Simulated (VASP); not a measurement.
# GW-BSE spectrum of SiC (Moissanite 3C), part 2 of 5

Aim: the optical spectrum of SiC (Moissanite 3C) with the electron-hole interaction. The cell is of the zinc-blende type, one of the forms listed for this formula. The start is a cell from a database of measured crystal structures.

VASP 6.6.1, plane waves and PAW; the level of theory is named at each step.

So far. Step 2 (Ground state): The cell has a gap of 1.30 eV on mesh and path and a pressure of -5.3 GPa, which holds the misfit of the given cell and coordinates with this functional, and any error of cutoff, mesh and data sets. Step 3 (Empty bands): WAVECAR now holds 48 bands for 8 electrons. Its independent-particle dielectric tensor has xx, yy, zz = 7.3, 7.3, 7.3 on this mesh, which isn't tested for convergence in mesh or bands and lacks local fields.

### 4. G0W0

This step: G0W0 on LDA; plane waves and PAW (Si_GW, C_GW) (VASP 6.6.1).

G0W0 keeps orbitals and screening fixed and shifts each of the lowest NBANDSGW levels once. LWAVE keeps the quasiparticle levels in WAVECAR, and the W files hold the screened interaction for the next step.

INCAR reads:

```
SYSTEM = SiC
PREC = Accurate
ENCUT = 440
ISMEAR = 0
SIGMA = 0.01
LREAL = .FALSE.
GGA = CA
NBANDS = 48
ALGO = EVGW0
NELMGW = 1
ENCUTGW = 100
NOMEGA = 48
PRECFOCK = Fast
NBANDSGW = 16
LWAVE = .TRUE.
LCHARG = .FALSE.
```

POSCAR reads:

```
SiC
1.0
    0.0000000000      2.1790000000      2.1790000000
    2.1790000000      0.0000000000      2.1790000000
    2.1790000000      2.1790000000      0.0000000000
Si C
1 1
Direct
    0.0000000000      0.0000000000      0.0000000000
    0.7500000000      0.7500000000      0.7500000000
```

KPOINTS reads:

```
Automatic mesh
0
Gamma
10 10 10
0 0 0
```

The projector-augmented-wave data sets are Si_GW and C_GW (LDA family, release 64).

The run is started by

```
mpirun -np 8 vasp_std
```

The log of the run:

```text
[banner, memory and clock lines left out]
running    8 mpi-ranks, on    1 nodes
 distrk:  each k-point on    8 cores,    1 groups
 distr:  one band on    1 cores,    8 groups

 POSCAR found type information on POSCAR SiC
 POSCAR found :  2 types and       2 ions
 [... a notice as in an earlier step ...]

|                                                                             |
|           W    W    AA    RRRRR   N    N  II  N    N   GGGG   !!!           |
|           W    W   A  A   R    R  NN   N  II  NN   N  G    G  !!!           |
|           W    W  A    A  R    R  N N  N  II  N N  N  G       !!!           |
|           W WW W  AAAAAA  RRRRR   N  N N  II  N  N N  G  GGG   !            |
|           WW  WW  A    A  R   R   N   NN  II  N   NN  G    G                |
|           W    W  A    A  R    R  N    N  II  N    N   GGGG   !!!           |
|                                                                             |
|     The default for ENCUTGWSOFT is different in this version of VASP.       |
|     please manually set ENCUTGWSOFT =100 in the INCAR file.                 |
|                                                                             |

 LDA part: xc-table for (Slater(with rela. corr.)+CA(PZ))
 , standard interpolation
 found WAVECAR, reading the header
 POSCAR, INCAR and KPOINTS ok, starting setup
 FFT: planning ... GRIDC
 FFT: planning ... GRID_SOFT
 FFT: planning ... GRID
 reading WAVECAR
 the WAVECAR file was read successfully
 initial charge from wavefunction
 available memory per node:     59.36 GB, setting MAXMEM to     60785

 The Fermi energy was updated, please check that it is located mid-gap
 values below the HOMO (VB) or above the LUMO (CB) will cause erroneous energies
 E-fermi :   8.3936

 calculate exact exchange contribution
 the WAVEDER file was read successfully
energies w=
    0.000    0.000    0.573    0.000    1.144    0.000    1.710    0.000
    2.269    0.000    2.821    0.000    3.363    0.000    3.895    0.000
    4.418    0.000    4.931    0.000    5.434    0.000    5.929    0.000
    6.418    0.000    6.901    0.000    7.379    0.000    7.855    0.000
    8.330    0.000    8.807    0.000    9.287    0.000    9.773    0.000
   10.267    0.000   10.772    0.000   11.291    0.000   11.828    0.000
   12.386    0.000   12.970    0.000   13.585    0.000   14.237    0.000
   14.933    0.000   15.683    0.000   16.495    0.000   17.384    0.000
   18.365    0.000   19.460    0.000   20.693    0.000   22.101    0.000
   23.726    0.000   25.633    0.000   27.907    0.000   30.671    0.000
   34.110    0.000   38.510    0.000   44.338    0.000   52.420    0.000
   64.355    0.000   83.706    0.000  120.348    0.000  215.576    0.000
 responsefunction array rank=      64
 LDA part: xc-table for (Slater(with rela. corr.)+CA(PZ))
 , standard interpolation

 min. memory requirement per mpi rank    348.6 MB, per node   2788.9 MB

 allocating   6 responsefunctions rank=    64
 shmem allocating  48 responsefunctions rank=    64
 response function shared by NCSHMEM nodes    1
 Doing            6  frequencies on each core in blocks of           48
NQ=   1    0.0000    0.0000    0.0000,
|.........|.........|.........|.........|.........|.........|.........|.........
 performed        424000 updates of chi_q(r,r)
 total number of BLAS operations         11.81 Gflops
NQ=   2    0.1000    0.0000    0.0000,
|.........|.........|.........|.........|.........|.........|.........|.........
 performed       1218000 updates of chi_q(r,r)
 total number of BLAS operations         33.19 Gflops
NQ=   3    0.2000    0.0000    0.0000,
|.........|.........|.........|.........|.........|.........|.........|.........
 performed       2012000 updates of chi_q(r,r)
 total number of BLAS operations         50.37 Gflops
NQ=   4    0.3000    0.0000    0.0000,
|.........|.........|.........|.........|.........|.........|.........|.........
 performed       2806000 updates of chi_q(r,r)
 total number of BLAS operations         63.82 Gflops
NQ=   5    0.4000    0.0000    0.0000,
|.........|.........|.........|.........|.........|.........|.........|.........
 performed       3600000 updates of chi_q(r,r)
 total number of BLAS operations         77.27 Gflops
NQ=   6    0.5000    0.0000    0.0000,
|.........|.........|.........|.........|.........|.........|.........|.........
 performed       4234000 updates of chi_q(r,r)
 total number of BLAS operations         85.39 Gflops
NQ=   7    0.1000    0.1000    0.0000,
|.........|.........|.........|.........|.........|.........|.........|.........
 performed       4997000 updates of chi_q(r,r)
 total number of BLAS operations        103.87 Gflops
NQ=   8    0.2000    0.1000    0.0000,
|.........|.........|.........|.........|.........|.........|.........|.........
 performed       6399000 updates of chi_q(r,r)
 total number of BLAS operations        135.39 Gflops
NQ=   9    0.3000    0.1000    0.0000,
|.........|.........|.........|.........|.........|.........|.........|.........
 performed       7801000 updates of chi_q(r,r)
 total number of BLAS operations        161.25 Gflops
NQ=  10    0.4000    0.1000    0.0000,
|.........|.........|.........|.........|.........|.........|.........|.........
 performed       9203000 updates of chi_q(r,r)
 total number of BLAS operations        184.99 Gflops
NQ=  11    0.5000    0.1000    0.0000,
|.........|.........|.........|.........|.........|.........|.........|.........
 performed      10605000 updates of chi_q(r,r)
 total number of BLAS operations        206.71 Gflops
NQ=  12   -0.4000    0.1000    0.0000,
|.........|.........|.........|.........|.........|.........|.........|.........
 performed      12007000 updates of chi_q(r,r)
 total number of BLAS operations        230.46 Gflops
NQ=  13   -0.3000    0.1000    0.0000,
|.........|.........|.........|.........|.........|.........|.........|.........
 performed      13409000 updates of chi_q(r,r)
 total number of BLAS operations        256.31 Gflops
NQ=  14   -0.2000    0.1000    0.0000,
|.........|.........|.........|.........|.........|.........|.........|.........
 performed      14811000 updates of chi_q(r,r)
 total number of BLAS operations        286.65 Gflops
NQ=  15   -0.1000    0.1000    0.0000,
|.........|.........|.........|.........|.........|.........|.........|.........
 performed      15906000 updates of chi_q(r,r)
 total number of BLAS operations        311.27 Gflops
NQ=  16    0.2000    0.2000    0.0000,
|.........|.........|.........|.........|.........|.........|.........|.........
 performed      16669000 updates of chi_q(r,r)
 total number of BLAS operations        327.16 Gflops
NQ=  17    0.3000    0.2000    0.0000,
|.........|.........|.........|.........|.........|.........|.........|.........
 performed      18071000 updates of chi_q(r,r)
 total number of BLAS operations        353.01 Gflops
NQ=  18    0.4000    0.2000    0.0000,
|.........|.........|.........|.........|.........|.........|.........|.........
 performed      19473000 updates of chi_q(r,r)
 total number of BLAS operations        378.86 Gflops
NQ=  19    0.5000    0.2000    0.0000,
|.........|.........|.........|.........|.........|.........|.........|.........
 performed      20875000 updates of chi_q(r,r)
 total number of BLAS operations        400.59 Gflops
NQ=  20   -0.4000    0.2000    0.0000,
|.........|.........|.........|.........|.........|.........|.........|.........
 performed      22277000 updates of chi_q(r,r)
 total number of BLAS operations        423.31 Gflops
NQ=  21   -0.3000    0.2000    0.0000,
|.........|.........|.........|.........|.........|.........|.........|.........
 performed      23679000 updates of chi_q(r,r)
 total number of BLAS operations        448.10 Gflops
NQ=  22   -0.2000    0.2000    0.0000,
|.........|.........|.........|.........|.........|.........|.........|.........
 performed      24774000 updates of chi_q(r,r)
 total number of BLAS operations        467.46 Gflops
NQ=  23    0.3000    0.3000    0.0000,
|.........|.........|.........|.........|.........|.........|.........|.........
 performed      25537000 updates of chi_q(r,r)
 total number of BLAS operations        483.97 Gflops
NQ=  24    0.4000    0.3000    0.0000,
|.........|.........|.........|.........|.........|.........|.........|.........
 performed      26939000 updates of chi_q(r,r)
 total number of BLAS operations        509.83 Gflops
NQ=  25    0.5000    0.3000    0.0000,
|.........|.........|.........|.........|.........|.........|.........|.........
 performed      28341000 updates of chi_q(r,r)
 total number of BLAS operations        533.57 Gflops
NQ=  26   -0.4000    0.3000    0.0000,
|.........|.........|.........|.........|.........|.........|.........|.........
 performed      29743000 updates of chi_q(r,r)
 total number of BLAS operations        561.62 Gflops
NQ=  27   -0.3000    0.3000    0.0000,
|.........|.........|.........|.........|.........|.........|.........|.........
 performed      30838000 updates of chi_q(r,r)
 total number of BLAS operations        580.17 Gflops
NQ=  28    0.4000    0.4000    0.0000,
|.........|.........|.........|.........|.........|.........|.........|.........
 performed      31601000 updates of chi_q(r,r)
 total number of BLAS operations        591.99 Gflops
NQ=  29    0.5000    0.4000    0.0000,
|.........|.........|.........|.........|.........|.........|.........|.........
 performed      33003000 updates of chi_q(r,r)
 total number of BLAS operations        611.79 Gflops
NQ=  30   -0.4000    0.4000    0.0000,
|.........|.........|.........|.........|.........|.........|.........|.........
 performed      34098000 updates of chi_q(r,r)
 total number of BLAS operations        631.98 Gflops
NQ=  31    0.5000    0.5000    0.0000,
|.........|.........|.........|.........|.........|.........|.........|.........
 performed      34663000 updates of chi_q(r,r)
 total number of BLAS operations        639.22 Gflops
NQ=  32    0.3000    0.2000    0.1000,
|.........|.........|.........|.........|.........|.........|.........|.........
 performed      36231000 updates of chi_q(r,r)
 total number of BLAS operations        669.35 Gflops
NQ=  33    0.4000    0.2000    0.1000,
|.........|.........|.........|.........|.........|.........|.........|.........
 performed      38119000 updates of chi_q(r,r)
 total number of BLAS operations        705.61 Gflops
NQ=  34    0.5000    0.2000    0.1000,
|.........|.........|.........|.........|.........|.........|.........|.........
 performed      40007000 updates of chi_q(r,r)
 total number of BLAS operations        740.41 Gflops
NQ=  35   -0.4000    0.2000    0.1000,
|.........|.........|.........|.........|.........|.........|.........|.........
 performed      41477000 updates of chi_q(r,r)
 total number of BLAS operations        763.18 Gflops
NQ=  36    0.4000    0.3000    0.1000,
|.........|.........|.........|.........|.........|.........|.........|.........
 performed      43045000 updates of chi_q(r,r)
 total number of BLAS operations        792.09 Gflops
NQ=  37    0.5000    0.3000    0.1000,
|.........|.........|.........|.........|.........|.........|.........|.........
 performed      44933000 updates of chi_q(r,r)
 total number of BLAS operations        825.46 Gflops
NQ=  38   -0.4000    0.3000    0.1000,
|.........|.........|.........|.........|.........|.........|.........|.........
 performed      46821000 updates of chi_q(r,r)
 total number of BLAS operations        856.04 Gflops
NQ=  39   -0.3000    0.3000    0.1000,
|.........|.........|.........|.........|.........|.........|.........|.........
 performed      48709000 updates of chi_q(r,r)
 total number of BLAS operations        886.63 Gflops
NQ=  40   -0.2000    0.3000    0.1000,
|.........|.........|.........|.........|.........|.........|.........|.........
 performed      50179000 updates of chi_q(r,r)
 total number of BLAS operations        911.52 Gflops
NQ=  41    0.5000    0.4000    0.1000,
|.........|.........|.........|.........|.........|.........|.........|.........
 performed      51747000 updates of chi_q(r,r)
 total number of BLAS operations        936.93 Gflops
NQ=  42   -0.4000    0.4000    0.1000,
|.........|.........|.........|.........|.........|.........|.........|.........
 performed      53635000 updates of chi_q(r,r)
 total number of BLAS operations        970.29 Gflops
NQ=  43   -0.3000    0.4000    0.1000,
|.........|.........|.........|.........|.........|.........|.........|.........
 performed      55105000 updates of chi_q(r,r)
 total number of BLAS operations        998.53 Gflops
NQ=  44   -0.4000    0.5000    0.1000,
|.........|.........|.........|.........|.........|.........|.........|.........
 performed      56203000 updates of chi_q(r,r)
 total number of BLAS operations       1014.03 Gflops
NQ=  45   -0.4000    0.4000    0.2000,
|.........|.........|.........|.........|.........|.........|.........|.........
 performed      57771000 updates of chi_q(r,r)
 total number of BLAS operations       1044.16 Gflops
NQ=  46   -0.3000    0.4000    0.2000,
|.........|.........|.........|.........|.........|.........|.........|.........
 performed      59241000 updates of chi_q(r,r)
 total number of BLAS operations       1069.05 Gflops
NQ=  47   -0.3000    0.5000    0.2000,
|.........|.........|.........|.........|.........|.........|.........|.........
 performed      60339000 updates of chi_q(r,r)
 total number of BLAS operations       1087.64 Gflops
 resolving degeneracies of screened two electron integrals

 calculate QP shifts <psi_nk| G(iteration)W_0 |psi_nk>: iteration 1
 writing wavefunctions
 entering main loop
```

It took 6.3 min on 8 MPI ranks of Intel Xeon Platinum 8259CL at 2.50GHz (Skylake/Cascade Lake), shared host; peak memory 2.9 GiB; 50 min of CPU time.

OUTCAR, selected parts (step 4):

```text
The static configuration has the point symmetry T_d .

 Found     47 irreducible k-points:

   k-points           NKPTS =     47   k-points in BZ     NKDIM =   1000   number of bands    NBANDS=     48

   NELECT =       8.0000    total number of electrons

 E-fermi :   8.3936

 QP shifts <psi_nk| G(iteration)W_0 |psi_nk>: iteration 1
 for sc-GW calculations column KS-energies equals QP-energies in previous step
 and V_xc(KS)=  KS-energies - (<T + V_ion + V_H > + <T+V_H+V_ion>^1  + <V_x>^1)
 k-point   1 :       0.0000    0.0000    0.0000
  band No.  KS-energies  QP-energies   sigma(KS)   V_xc(KS)     V^pw_x(r,r')   Z            occupation Imag(sigma)
      1      -7.5828      -8.4048     -13.9278     -12.7890     -21.6082       0.7217       2.0000       1.4132
      2       7.7420       7.5778     -15.1808     -14.9725     -17.3233       0.7881       2.0000       0.0722
      3       7.7420       7.5778     -15.1808     -14.9725     -17.3233       0.7881       2.0000       0.0722
      4       7.7420       7.5778     -15.1808     -14.9725     -17.3233       0.7881       2.0000       0.0722
      5      14.0265      14.8432     -12.2715     -13.3177      -7.4566       0.7806       0.0000      -0.1051
      6      14.9293      15.9185     -10.6400     -11.8867      -5.8029       0.7934       0.0000      -0.1035
      7      14.9293      15.9185     -10.6400     -11.8867      -5.8029       0.7934       0.0000      -0.1035
      8      14.9293      15.9185     -10.6400     -11.8867      -5.8029       0.7934       0.0000      -0.1035
    ...

 k-point   2 :       0.1000    0.0000    0.0000
  band No.  KS-energies  QP-energies   sigma(KS)   V_xc(KS)     V^pw_x(r,r')   Z            occupation Imag(sigma)
      1      -7.3869      -8.1992     -13.9411     -12.8138     -21.5677       0.7206       2.0000       1.3787
      2       6.7400       6.4687     -14.8474     -14.5007     -17.2014       0.7825       2.0000       0.0794
      3       7.6056       7.4281     -15.1241     -14.8987     -17.2910       0.7875       2.0000       0.0729
      4       7.6056       7.4281     -15.1241     -14.8987     -17.2910       0.7875       2.0000       0.0729
      5      14.2349      15.0911     -11.7448     -12.8358      -6.9393       0.7848       0.0000      -0.1049
      6      15.1715      16.1756     -10.7008     -11.9705      -5.7845       0.7908       0.0000      -0.1089
      7      15.1715      16.1756     -10.7008     -11.9705      -5.7845       0.7908       0.0000      -0.1089
      8      15.2312      16.2519     -11.4379     -12.7384      -6.5089       0.7848       0.0000      -0.1139
    ...

 k-point   3 :       0.2000    0.0000    0.0000
  band No.  KS-energies  QP-energies   sigma(KS)   V_xc(KS)     V^pw_x(r,r')   Z            occupation Imag(sigma)
      1      -6.8071      -7.6003     -13.9931     -12.8942     -21.4563       0.7218       2.0000       1.2836
      2       4.6276       4.1821     -14.4031     -13.8214     -17.4068       0.7659       2.0000       0.1116
      3       7.2966       7.0878     -15.0269     -14.7613     -17.2631       0.7861       2.0000       0.0749
      4       7.2966       7.0878     -15.0269     -14.7613     -17.2631       0.7861       2.0000       0.0749
      5      13.8965      14.7723     -11.2829     -12.3870      -6.6119       0.7932       0.0000      -0.0955
      6      15.5320      16.5450     -10.7140     -11.9999      -5.6670       0.7878       0.0000      -0.1187
      7      15.5320      16.5450     -10.7140     -11.9999      -5.6670       0.7878       0.0000      -0.1187
      8      16.4363      17.5330     -12.1080     -13.5324      -6.7246       0.7699       0.0000      -0.1607
    ...

[... 7 parts as in an earlier step ...]

[... 5 further parts left out ...]
```

Numbers from this step:

- quasiparticle gap on the mesh: 2.024 eV
- smallest direct quasiparticle gap on the mesh: 5.511 eV
- gap of the starting orbitals on the mesh: 1.303 eV

GW takes the gap from 1.303 to 2.024 eV. The value holds for 48 bands, ENCUTGW = 100 eV and this mesh, and isn't shown to be converged in them.

[end of part 2 of 5]

[Lines on the potential files, build, host, timing and source positions are cut from VASP's logs without a mark.]

[Logs are printed without paths, hosts, clocks, repeated set-up lines and the standing remarks that a program may print on its own settings, such as how far it seeks lower states.]

[Hosts, paths, dates, database ids (printed as entryN), source tags and the programs' standing remarks are cut or masked in the printed files.]

[Pressures printed for these runs are not shown converged in the cutoff: they can be off by several GPa and have the wrong sign.]

[In band tables of VASP the shares of atoms and orbitals are scaled to a sum of 1 inside the atoms' spheres.]
